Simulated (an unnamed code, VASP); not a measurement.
**TlS: VASP beside the unnamed code**

```
Tl S
1.0
     0.00000    2.92866    2.92866
     2.92866    0.00000    2.92866
     2.92866    2.92866    0.00000
Tl S
1 1
Direct
  0.00000 0.00000 0.00000
  0.50000 0.50000 0.50000
```

The cell was built by a generator and needn't be a form met in nature.

Alike in both runs: task relaxation of cell and atoms; functional LDA; k mesh 6 × 6 × 6; occupations fermi-dirac, width 0.05 eV; no spin polarisation.

```csv
,VASP,unnamed code
version,VASP 6.6.1,unnamed code
potentials or method,"VASP PAW LDA potentials, release 64 (Tl_d, S)",unnamed-code PAW
plane-wave cutoff (eV),600,420
valence electrons in the cell,19,19
```

VASP gave:

* gap on the k mesh at the Fermi level, each at its own relaxed structure (eV): none
* relaxed volume (Å³/atom): 22.87
* relaxed cell length with the largest relative difference (Å): 4.014
* energy change over the relaxation (meV/atom): -37

Q: Which values does the unnamed code return?

A: gap on the k mesh at the Fermi level, each at its own relaxed structure (eV): none; relaxed volume (Å³/atom): 22.84; relaxed cell length with the largest relative difference (Å): 4.012; energy change over the relaxation (meV/atom): -38.

A gap of «none» marks a metal or a gap that the smearing closes.

Caveats: the plane-wave basis is chosen anew once the cell has moved, so the energies of steps on either side of that aren't comparable (unnamed code); the PAW data sets come from PBE, with cores solved anew for the run's functional, which leaves a small shift of forces and pressure (unnamed code). The runs have no spin-orbit coupling, so splittings on Tl are missing.

Time and hardware:

|  | VASP | unnamed code |
| --- | --- | --- |
| wall time | not given | 2.2 s |
| run on | 1 core | 2 threads |
| processor | Intel Xeon Platinum 8488C (Sapphire Rapids) | Arm Neoverse V2 |
| launch command | `mpirun -np 1 vasp_std > vasp.out` | `dft run input.yaml --threads 2 --pin off --max-ram 5632MiB --backend cpu --events-out ev --progress --plain --runs-dir out` |

Each time is that of a single run on a shared host, so it is rough. The unnamed code's time covers its whole relaxation, of 5 steps. The unnamed code was a development build.
